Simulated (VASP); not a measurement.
Bulk ZnS (zinc blende) strained like a (110) film, with no vacuum: strain along the in-plane [001] axis, the other in-plane axis held at its unstrained length, normal axis and ions relaxed with LDA. Gaps from LDA in VASP (PAW), over mesh and path in the film cell's folded zone.

```tsv
strain (%)	gap (eV)
-1	2.142
+1	2.100
```

### Question
Take the line through the two rows and predict the gap at +2 %.

### Answer
The slope is -0.021 eV per cent, which gives 2.121 + (-0.021)(+2) = 2.08 eV. The run gave 2.04 eV, -0.04 eV from the line. The two rows lie on either side of zero strain, where strain of either sign splits the degenerate valence-band top, so a straight line through them is a poor guide to the slope on one side.

The compound is ZnS in the zinc blende structure.
